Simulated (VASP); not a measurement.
These are PBEsol GGA, VASP's PBE PAW potentials (set 64) (plane waves; VASP) values and carry that method's errors.

The input files of a VASP run:

File KPOINTS:
```
kpoints
0
G
 9 9 9
0 0 0
```

File POSCAR:
```
Ba
1
   -2.5100000000     2.5100000000     2.5100000000
    2.5100000000    -2.5100000000     2.5100000000
    2.5100000000     2.5100000000    -2.5100000000
Ba
1
Direct
  0.0000000000   0.0000000000   0.0000000000
```

**INCAR**
```
SYSTEM = Ba
PREC = Accurate
ENCUT = 480
EDIFF = 1E-6
NELM = 100
ALGO = Normal
LREAL = .FALSE.
LASPH = .TRUE.
ISMEAR = 1
SIGMA = 0.1
GGA = PS
LMAXMIX = 4
LWAVE = .FALSE.
LCHARG = .FALSE.
IBRION = 2
ISIF = 3
NSW = 60
EDIFFG = -0.01
```

POTCAR, in this order: Ba_sv (PBE.64 set). Program: vasp_std.

What VASP printed:

**OUTCAR**
```
 ion  position               nearest neighbor table
   1  0.000  0.000  0.000-
  LATTYP: Found a body centered cubic cell.
 ALAT       =     5.0200000000
 Subroutine PRICEL returns:
 Original cell was already a primitive cell.
 Subroutine GETGRP returns: Found 48 space group operations
The static configuration has the point symmetry O_h .
The dynamic configuration has the point symmetry O_h .
 Subroutine INISYM returns: Found 48 space group operations
 Subroutine IBZKPT returns following result:
 Found     35 irreducible k-points:

 Following reciprocal coordinates:
            Coordinates               Weight
  0.000000  0.000000  0.000000      1.000000
  0.111111  0.000000  0.000000     12.000000
  0.222222  0.000000  0.000000     12.000000
  0.333333  0.000000  0.000000     12.000000
  0.444444  0.000000  0.000000     12.000000
  0.111111  0.111111  0.000000     24.000000
  0.222222  0.111111  0.000000     48.000000
  0.333333  0.111111  0.000000     48.000000
  0.444444  0.111111  0.000000     24.000000
  0.222222  0.222222  0.000000     24.000000
  0.333333  0.222222  0.000000     48.000000
  0.333333  0.333333  0.000000      8.000000
  0.111111  0.111111  0.111111      8.000000
  0.222222  0.111111  0.111111     24.000000
  0.333333  0.111111  0.111111     24.000000
 -0.111111  0.111111  0.111111      6.000000
  0.222222  0.222222  0.111111     24.000000
  0.333333  0.222222  0.111111     24.000000
 -0.222222  0.222222  0.111111     24.000000
 -0.333333  0.333333  0.111111     24.000000
 -0.222222  0.333333  0.111111     24.000000
 -0.444444  0.444444  0.111111     24.000000
 -0.333333  0.444444  0.111111     48.000000
 -0.444444 -0.444444  0.111111     24.000000
 -0.333333 -0.444444  0.111111     24.000000
  0.222222  0.222222  0.222222      8.000000
 -0.222222  0.222222  0.222222      6.000000
 -0.333333  0.333333  0.222222     24.000000
 -0.444444  0.444444  0.222222     24.000000
 -0.333333  0.444444  0.222222     24.000000
 -0.444444 -0.444444  0.222222     24.000000
 -0.333333  0.333333  0.333333      6.000000
 -0.444444  0.444444  0.333333     24.000000
 -0.444444 -0.444444  0.333333      8.000000
 -0.444444  0.444444  0.444444      6.000000
   k-points           NKPTS =     35   k-points in BZ     NKDIM =     35   number of bands    NBANDS=      9
   number of dos      NEDOS =    301   number of ions     NIONS =      1
   total plane-waves  NPLWV =  32768
   dimension x,y,z NGX =    32 NGY =   32 NGZ =   32
   dimension x,y,z NGXF=    64 NGYF=   64 NGZF=   64
   ions per type =               1
   PREC   = accura    normal or accurate (medium, high low for compatibility)
   ISTART =      0    job   : 0-new  1-cont  2-samecut
   ICHARG =      2    charge: 1-file 2-atom 10-const
   ISPIN  =      1    spin polarized calculation?
   LNONCOLLINEAR =      F non collinear calculations
   LSORBIT =      F    spin-orbit coupling
   INIWAV =      1    electr: 0-lowe 1-rand  2-diag
   ENCUT  =  480.0 eV  35.28 Ry    5.94 a.u.   7.77  7.77  7.77*2*pi/ulx,y,z
   NELM   =    100;   NELMIN=  2; NELMDL= -5     # of ELM steps
   EDIFF  = 0.1E-05   stopping-criterion for ELM
   LREAL  =      F    real-space projection
   NLSPLINE    = F    spline interpolate recip. space projectors
   LMAXMIX     =    4 max onsite mixed and CHGCAR
   VOSKOWN=      0    Vosko Wilk Nusair interpolation
   EDIFFG = -.1E-01   stopping-criterion for IOM
   NSW    =     60    number of steps for IOM
   NBLOCK =      1;   KBLOCK =     60    inner block; outer block
   IBRION =      2    ionic relax: 0-MD 1-quasi-New 2-CG
   NFREE  =      1    steps in history (QN), initial steepest desc. (CG)
...
```

OSZICAR:
```
       N       E                     dE             d eps       ncg     rms          rms(c)
DAV:   1     0.539838926563E+02    0.53984E+02   -0.40968E+03   630   0.855E+02
DAV:   2     0.873197908847E-01   -0.53897E+02   -0.53142E+02   744   0.142E+02
DAV:   3    -0.209837682758E+01   -0.21857E+01   -0.21791E+01   853   0.341E+01
DAV:   4    -0.213825003988E+01   -0.39873E-01   -0.39707E-01   902   0.387E+00
DAV:   5    -0.213858652761E+01   -0.33649E-03   -0.33644E-03   936   0.288E-01    0.157E+00
DAV:   6    -0.213795754642E+01    0.62898E-03   -0.26260E-03   867   0.601E-01    0.932E-01
DAV:   7    -0.213769067117E+01    0.26688E-03   -0.52458E-03   707   0.860E-01    0.399E-02
DAV:   8    -0.213779095986E+01   -0.10029E-03   -0.32155E-04  1039   0.116E-01    0.197E-02
DAV:   9    -0.213779375306E+01   -0.27932E-05   -0.52063E-06   826   0.244E-02    0.657E-03
DAV:  10    -0.213779423181E+01   -0.47875E-06   -0.23051E-06   703   0.118E-02
   1 F= -.21377942E+01 E0= -.21372539E+01  d E =-.213779E+01
       N       E                     dE             d eps       ncg     rms          rms(c)
DAV:   1    -0.221957025975E+01   -0.81777E-01   -0.22315E+00   633   0.122E+01    0.121E+00
DAV:   2    -0.215913924122E+01    0.60431E-01   -0.10756E-01   637   0.322E+00    0.557E-01
DAV:   3    -0.214317492040E+01    0.15964E-01   -0.10287E-01   919   0.220E+00    0.191E-01
DAV:   4    -0.214328010125E+01   -0.10518E-03   -0.37410E-04   687   0.188E-01    0.176E-01
DAV:   5    -0.214430186147E+01   -0.10218E-02   -0.74729E-04   718   0.221E-01    0.284E-02
DAV:   6    -0.214429710901E+01    0.47525E-05   -0.61167E-05   908   0.544E-02    0.202E-02
DAV:   7    -0.214429748497E+01   -0.37596E-06   -0.27834E-06   727   0.182E-02
   2 F= -.21442975E+01 E0= -.21437102E+01  d E =-.650325E-02
       N       E                     dE             d eps       ncg     rms          rms(c)
DAV:   1    -0.226659147242E+01   -0.12229E+00   -0.35355E+00   631   0.154E+01    0.154E+00
DAV:   2    -0.217004295284E+01    0.96549E-01   -0.17012E-01   633   0.403E+00    0.702E-01
DAV:   3    -0.214497616342E+01    0.25067E-01   -0.16012E-01   920   0.275E+00    0.240E-01
DAV:   4    -0.214516661594E+01   -0.19045E-03   -0.58359E-04   689   0.237E-01    0.219E-01
DAV:   5    -0.214677572518E+01   -0.16091E-02   -0.11169E-03   723   0.266E-01    0.327E-02
DAV:   6    -0.214676834311E+01    0.73821E-05   -0.80872E-05   888   0.624E-02    0.237E-02
DAV:   7    -0.214676941499E+01   -0.10719E-05   -0.38893E-06   740   0.239E-02    0.611E-03
DAV:   8    -0.214676918849E+01    0.22650E-06   -0.23175E-07   342   0.458E-03
   3 F= -.21467692E+01 E0= -.21463109E+01  d E =-.897496E-02
       N       E                     dE             d eps       ncg     rms          rms(c)
DAV:   1    -0.214778388471E+01   -0.10145E-02   -0.28993E-02   632   0.138E+00    0.137E-01
DAV:   2    -0.214701528672E+01    0.76860E-03   -0.14848E-03   636   0.385E-01    0.639E-02
DAV:   3    -0.214680276728E+01    0.21252E-03   -0.13399E-03   922   0.253E-01    0.225E-02
DAV:   4    -0.214680362375E+01   -0.85647E-06   -0.52475E-06   665   0.224E-02
   4 F= -.21468036E+01 E0= -.21463281E+01  d E =-.900939E-02
```

### OUTCAR
```
------------------------ aborting loop because EDIFF is reached ----------------------------------------
  FORCE on cell =-STRESS in cart. coord.  units (eV):
  Direction    XX          YY          ZZ          XY          YZ          ZX
  --------------------------------------------------------------------------------------
  Total       -0.0050914     -0.0050914     -0.0050914     -0.0000000      0.0000000      0.0000000
  in kB       -0.1390159     -0.1390159     -0.1390159     -0.0000000      0.0000000      0.0000000
  external PRESSURE =      -0.1390159 kB  Pullay stress =       0.0000000 kB
  volume of cell :       58.68
      direct lattice vectors                 reciprocal lattice vectors
    -2.447978668  2.447978668  2.447978668     0.000000000  0.204250146  0.204250146
     2.447978668 -2.447978668  2.447978668     0.204250146  0.000000000  0.204250146
     2.447978668  2.447978668 -2.447978668     0.204250146  0.204250146  0.000000000
 POSITION                                       TOTAL-FORCE (eV/Angst)
 -----------------------------------------------------------------------------------
      0.00000      0.00000     -0.00000         0.000000     -0.000000      0.000000
 -----------------------------------------------------------------------------------
    total drift:                                0.000000      0.000000     -0.000000
  FREE ENERGIE OF THE ION-ELECTRON SYSTEM (eV)
  ---------------------------------------------------
  free  energy   TOTEN  =        -2.1468036238 eV

  energy  without entropy=       -2.1453770259  energy(sigma->0) =       -2.14632809

 reached required accuracy - stopping structural energy minimisation
```
(Selected blocks of OUTCAR.)

**CONTCAR**
```
Ba
   1.00000000000000
    -2.4479786678939610    2.4479786678939610    2.4479786678939610
     2.4479786678939610   -2.4479786678939610    2.4479786678939610
     2.4479786678939610    2.4479786678939610   -2.4479786678939610
  Ba
     1
Direct
     0.0000000000000000    0.0000000000000000    0.0000000000000000
```

OUTCAR:
```
 val. band max:        1.7516874176   @ k =  -0.3333   0.3333   0.3333

 cond. band min:       1.8336853697   @ k =   0.3333   0.2222   0.1111


 Fermi energy:         1.8002811128

 k-point     1 :       0.0000    0.0000    0.0000
  band No.  band energies     occupation
      1     -26.9670      2.00000
      2     -11.8510      2.00000
      3     -11.8510      2.00000
      4     -11.8510      2.00000
      5      -1.0289      2.00000
      6       3.6635     -0.00000
      7       3.6635     -0.00000
      8       3.6635     -0.00000
      9       5.1988      0.00000

 k-point     2 :       0.1111    0.0000    0.0000
  band No.  band energies     occupation
      1     -26.9601      2.00000
      2     -11.9251      2.00000
      3     -11.8734      2.00000
      4     -11.8516      2.00000
      5      -0.7793      2.00000
      6       3.4650     -0.00000
      7       3.5425     -0.00000
      8       3.9207      0.00000
      9       4.9155      0.00000

 k-point     3 :       0.2222    0.0000    0.0000
  band No.  band energies     occupation
      1     -26.9425      2.00000
      2     -12.1053      2.00000
      3     -11.9293      2.00000
      4     -11.8530      2.00000
      5      -0.1355      2.00000
      6       3.0504     -0.00000
      7       3.0902     -0.00000
      8       4.6685      0.00000
      9       4.8742      0.00000

 k-point     4 :       0.3333    0.0000    0.0000
  band No.  band energies     occupation
      1     -26.9224      2.00000
      2     -12.2985      2.00000
      3     -11.9914      2.00000
      4     -11.8548      2.00000
      5       0.5423      2.00000
      6       2.6737     -0.00000
      7       2.8353     -0.00000
      8       5.1357      0.00000
      9       5.4250      0.00000

 k-point     5 :       0.4444    0.0000    0.0000
  band No.  band energies     occupation
      1     -26.9091      2.00000
      2     -12.4188      2.00000
      3     -12.0311      2.00000
...
```

Energy and stress use the plane-wave basis of the starting cell. Unless said otherwise, spin-orbit coupling is left out, though it shifts the bands of the heavy elements here.

The crystal is elemental Ba in the bcc structure, a metal: the "val. band max" and "cond. band min" printed above are only the mesh's nearest levels below and above the Fermi energy, not the edges of a gap. This run relaxes it. Symmetry was kept, so distortions that lower it aren't found.
